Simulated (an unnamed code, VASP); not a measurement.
# Mo (100) in two plane-wave programs, part 2 of 2

One calculation is typed for both programs; each brings its own data sets. How far apart do they land? Of the first pair: The structure shown is the start of the unnamed-code relaxation below; VASP solves that cell, so the two are compared at the walk's first step.

VASP 6.6.1 and the unnamed code.

So far: The starting structure; the unnamed code: relaxation, LDA; VASP: single point, LDA, start cell, pair 1.

## 3. VASP: single point, LDA, start cell, pair 1 (continued)

Level of this step: LDA; plane waves and PAW (Mo_sv) (VASP).

Numbers of over 12 decimals in the logs are rounded to 6 here.

OUTCAR, selected parts (step 3):

```text
ion  position               nearest neighbor table
   1  0.000  0.000  0.370-   2 2.73   2 2.73   2 2.73   2 2.73   3 3.15
   2  0.500  0.500  0.435-   1 2.73   1 2.73   1 2.73   1 2.73   3 2.73   3 2.73   3 2.73   3 2.73
                             4 3.15
   3  0.000  0.000  0.500-   2 2.73   4 2.73   2 2.73   4 2.73   2 2.73   4 2.73   2 2.73   4 2.73
                             1 3.15   5 3.15
   4  0.500  0.500  0.565-   5 2.73   5 2.73   5 2.73   5 2.73   3 2.73   3 2.73   3 2.73   3 2.73
                             2 3.15
   5  0.000  0.000  0.630-   4 2.73   4 2.73   4 2.73   4 2.73   3 3.15

  LATTYP: Found a simple tetragonal cell.
 ALAT       =     3.1500000000
 C/A-ratio  =     7.7142857143

 Subroutine GETGRP returns: Found 16 space group operations
 (whereof 16 operations were pure point group operations)

The static configuration has the point symmetry D_4h.

 Found     21 irreducible k-points:

   k-points           NKPTS =     21   k-points in BZ     NKDIM =     21   number of bands    NBANDS=     43

   dimension x,y,z NGX =    24 NGY =   24 NGZ =  160
   dimension x,y,z NGXF=    48 NGYF=   48 NGZF=  320

   ENCUT  =  400.0 eV  29.40 Ry    5.42 a.u.   5.14  5.14 39.63*2*pi/ulx,y,z

   NELECT =      70.0000    total number of electrons

 k-points in reciprocal lattice and weights: Automatic mesh
   0.00000000  0.00000000  0.00000000       0.010
   0.10000000  0.00000000  0.00000000       0.040
   0.20000000  0.00000000  0.00000000       0.040
   0.30000000  0.00000000  0.00000000       0.040
   0.40000000  0.00000000  0.00000000       0.040
   0.50000000  0.00000000  0.00000000       0.020
   0.10000000  0.10000000  0.00000000       0.040
   0.20000000  0.10000000  0.00000000       0.080
   0.30000000  0.10000000  0.00000000       0.080
[...]
0.50000000  0.40000000  0.00000000       0.040
   0.50000000  0.50000000  0.00000000       0.010

 dipolmoment           0.000000      0.000000     -0.000000 electrons x Angstroem

 average (electrostatic) potential at core
       1 -80.3649       2 -80.4396       3 -80.6277       4 -80.4396       5 -80.3649

 E-fermi :   1.2025

 k-point     1 :       0.0000    0.0000    0.0000
  band No.  band energies     occupation
    ...
     35       1.1035      1.45830
     36       1.1236      1.37546
     37       1.1997      1.01414
     38       1.1997      1.01414
     39       1.2569      0.73473
     40       2.2809      0.00004
     41       2.5101      0.00000
     42       2.6369      0.00000
     43       2.6369      0.00000

 k-point     2 :       0.1000    0.0000    0.0000
  band No.  band energies     occupation
    ...
     33       0.6121      1.99456
     34       0.6381      1.99295
     35       0.7067      1.98604
     36       1.1020      1.46423
     37       1.1718      1.15210
     38       1.7852      0.00588
     39       1.8061      0.00477
     40       1.9329      0.00135
     41       2.2366      0.00006
     42       2.6000      0.00000
    ...

 k-point     3 :       0.2000    0.0000    0.0000
  band No.  band energies     occupation
    ...
     31      -0.2165      2.00000
     32       0.4067      1.99930
     33       0.4129      1.99926
     34       0.4399      1.99903
     35       0.4809      1.99853
     36       1.5743      0.04740
     37       1.5913      0.04014
     38       1.7423      0.00901
     39       1.9808      0.00083
     40       2.1814      0.00011
    ...

  Total      -12.3124693    -12.3124693     -8.9360139      0.0000000      0.0000000      0.0000000
  in kB      -81.8141382    -81.8141382    -59.3782013      0.0000000      0.0000000      0.0000000
  external PRESSURE =     -74.3354926 kB  Pullay stress =       0.0000000 kB

  energy-cutoff  :      400.00
  volume of cell :      241.12
      direct lattice vectors                 reciprocal lattice vectors
     3.150000000  0.000000000  0.000000000     0.317460317  0.000000000  0.000000000
     0.000000000  3.150000000  0.000000000     0.000000000  0.317460317  0.000000000
     0.000000000  0.000000000 24.300000000     0.000000000  0.000000000  0.041152263

 POSITION                                       TOTAL-FORCE (eV/Angst)
 -----------------------------------------------------------------------------------
      0.00000      0.00000      9.00000         0.000000      0.000000      1.945001
      1.57500      1.57500     10.57500        -0.000000     -0.000000     -1.175351
      0.00000      0.00000     12.15000         0.000000      0.000000      0.000000
      1.57500      1.57500     13.72500         0.000000      0.000000      1.175351
      0.00000      0.00000     15.30000         0.000000     -0.000000     -1.945001
 -----------------------------------------------------------------------------------
    total drift:                                0.000000     -0.000000      0.000000

  FREE ENERGIE OF THE ION-ELECTRON SYSTEM (eV)
  ---------------------------------------------------
  free  energy   TOTEN  =       -55.5797162332 eV

  energy  without entropy=      -55.3420776365  energy(sigma->0) =      -55.46089693

 vacuum level on the upper side and lower side of the slab         5.488         5.488

 total charge
# of ion       s       p       d       tot
------------------------------------------
    1        2.346   6.074   3.894  12.314
    2        2.386   6.196   3.922  12.504
    3        2.381   6.203   3.920  12.503
    4        2.386   6.196   3.922  12.504
    5        2.346   6.074   3.894  12.314
--------------------------------------------------
tot         11.845  30.741  19.554  62.139

[... 3 further parts left out ...]
```

## 4. Comparison

Known differences besides the potentials themselves: the cutoff is 420 eV in the unnamed code and 400 eV in VASP; VASP's log shows a relativistic correction to its local exchange, the unnamed code's none. Total energies have different zeros and are not compared.

Forces (eV/Å; atoms numbered as in POSCAR):

```tsv
atom	unnamed code x, y, z	VASP x, y, z
Mo1	0.000, 0.000, 1.992	0.000, 0.000, 1.945
Mo2	0.000, 0.000, -1.168	0.000, 0.000, -1.175
Mo3	0.000, 0.000, 0.000	0.000, 0.000, 0.000
Mo4	0.000, 0.000, 1.168	0.000, 0.000, 1.175
Mo5	0.000, 0.000, -1.992	0.000, 0.000, -1.945
```

The forces differ by 17 meV/Å r.m.s., which is 2.1 % of the r.m.s. force of 0.830 eV/Å (both taken over all components). Where the cell holds vacuum, a pressure given here is an average over it and none of the material.

## 5. The unnamed code: relaxation, LDA

This run makes the geometry at which the two programs are then compared.

The structure compared here is the end of the unnamed-code relaxation.

This is the run of step 2 again, met here at its other cell.

## 6. VASP: single point, LDA, relaxed atoms in a fixed cell, pair 2

The same cell, functional (in two slightly different forms), mesh and smearing now go to VASP, with its own data sets.

Contents of INCAR:

```
SYSTEM = Mo
PREC = Accurate
ENCUT = 400
EDIFF = 1E-06
NELM = 120
ISMEAR = -1
SIGMA = 0.1
LREAL = .FALSE.
ALGO = Normal
GGA = PW92
NBANDS = 43
LASPH = .TRUE.
LORBIT = 11
LWAVE = .FALSE.
LCHARG = .FALSE.
ISIF = 2
LDIPOL = .TRUE.
IDIPOL = 3
DIPOL = 0.5 0.5 0.497
LVHAR = .TRUE.
GGA_COMPAT = .FALSE.
NELMDL = -8
KPAR = 2
```

Contents of POSCAR:

```
Mo
1.0
    3.1500000000      0.0000000000      0.0000000000
    0.0000000000      3.1500000000      0.0000000000
    0.0000000000      0.0000000000     24.3000000000
Mo
5
Direct
    0.0000000000      0.0000000000      0.3703703704
    0.5000000000      0.5000000000      0.4351851852
    0.0000000000      0.0000000000      0.4963288001
    0.5000000000      0.5000000000      0.5627561290
    0.0000000000      0.0000000000      0.6170388966
```

Contents of KPOINTS:

```
Automatic mesh
0
Gamma
10 10 1
0 0 0
```

PAW data sets: Mo_sv (LDA family, release 64).

Started as:

```sh
mpirun -np 2 vasp_std
```

Log:

```text
[banner, memory and clock lines left out]
running    2 mpi-ranks, on    1 nodes
[...]
[... a notice as in an earlier step ...]

 LDA part: xc-table for (Slater(with rela. corr.)+PW92), standard interpolation
 POSCAR, INCAR and KPOINTS ok, starting setup
[...]
entering main loop
       N       E                     dE             d eps       ncg     rms          rms(c)
DAV:   1     0.629589646654E+03    0.62959E+03   -0.40965E+04  2478   0.120E+03
DAV:   2    -0.395076219813E+02   -0.66910E+03   -0.65618E+03  2069   0.417E+02
DAV:   3    -0.606811555741E+02   -0.21174E+02   -0.20648E+02  2419   0.650E+01
DAV:   4    -0.612029572205E+02   -0.52180E+00   -0.51662E+00  2324   0.833E+00
[...]
DAV:  33    -0.558743299459E+02   -0.18208E-05   -0.26185E-07  1168   0.199E-03    0.123E-03
DAV:  34    -0.558743311780E+02   -0.12321E-05   -0.12925E-07  1122   0.133E-03    0.666E-04
DAV:  35    -0.558743317318E+02   -0.55381E-06   -0.36124E-08  1046   0.634E-04
   1 F= -.55874332E+02 E0= -.55767887E+02  d E =-.212889E+00
```

Hardware: 2 MPI ranks of Intel Xeon Platinum 8488C (Sapphire Rapids), shared host.

From OUTCAR (step 6):

```text
  Total       -8.2504688     -8.2504688     -2.4566807      0.0000000      0.0000000     -0.0000000
  in kB      -54.8228774    -54.8228774    -16.3242002      0.0000000      0.0000000     -0.0000000
  external PRESSURE =     -41.9899850 kB  Pullay stress =       0.0000000 kB

 POSITION                                       TOTAL-FORCE (eV/Angst)
 -----------------------------------------------------------------------------------
      0.00000      0.00000      9.00000         0.000000     -0.000000      1.495737
      1.57500      1.57500     10.57500         0.000000      0.000000     -1.553449
      0.00000      0.00000     12.06079         0.000000     -0.000000     -0.007822
      1.57500      1.57500     13.67497        -0.000000     -0.000000     -0.004604
      0.00000      0.00000     14.99405         0.000000     -0.000000      0.070139
 -----------------------------------------------------------------------------------
    total drift:                                0.000000     -0.000000      0.000151

  FREE ENERGIE OF THE ION-ELECTRON SYSTEM (eV)
  ---------------------------------------------------
  free  energy   TOTEN  =       -55.8743317318 eV

  energy  without entropy=      -55.6614429213  energy(sigma->0) =      -55.76788733

[... 2 parts as in an earlier step ...]

[... 1 further part left out ...]
[key lines of the parts left out:]
E-fermi :   1.1989
```

## 7. Side by side

Compared:

```tsv
quantity	unnamed code	VASP	difference
work function, lower of the two faces (eV)	4.24	4.24	0.00
work function, higher of the two faces (eV)	4.31	4.31	+0.01
```

Forces (eV/Å; atoms numbered as in POSCAR):

```tsv
atom	unnamed code x, y, z	VASP x, y, z
Mo1	0.000, 0.000, 1.544	0.000, 0.000, 1.496
Mo2	0.000, 0.000, -1.538	0.000, 0.000, -1.553
Mo3	0.000, 0.000, -0.016	0.000, 0.000, -0.008
Mo4	0.000, 0.000, 0.008	0.000, 0.000, -0.005
Mo5	0.000, 0.000, 0.002	0.000, 0.000, 0.070
```

The forces differ by 22 meV/Å r.m.s., which is 4.0 % of the r.m.s. force of 0.557 eV/Å (both taken over all components). Where the cell holds vacuum, a pressure given here is an average over it and none of the material.

## 8. Summary of results

- r.m.s. force difference (single point, LDA, start cell, pair 1): 2.1 % of the r.m.s. force
- r.m.s. force difference (single point, LDA, relaxed atoms in a fixed cell, pair 2): 4.0 % of the r.m.s. force

**Reading.** The r.m.s. force difference is 4.0 % of the r.m.s. force (single point, LDA, relaxed atoms in a fixed cell, pair 2), beyond the 3 % picked in this series as the mark of a large difference. What causes the difference of the single point, LDA, relaxed atoms in a fixed cell, pair 2 pair stays open here. Such differences can come from data sets, numerical settings and the points named under the comparisons, not from the functional's error against experiment.

[Lines on the potential files, build, host, timing and source positions are cut from VASP's logs without a mark.]

[Logs are printed without paths, hosts, clocks, repeated set-up lines and the standing remarks that a program may print on its own settings, such as how far it seeks lower states.]

[Hosts, paths, dates, database ids (printed as entryN), source tags and the programs' standing remarks are cut or masked in the printed files.]

[VASP runs that did not converge can be left out without a line of their own.]
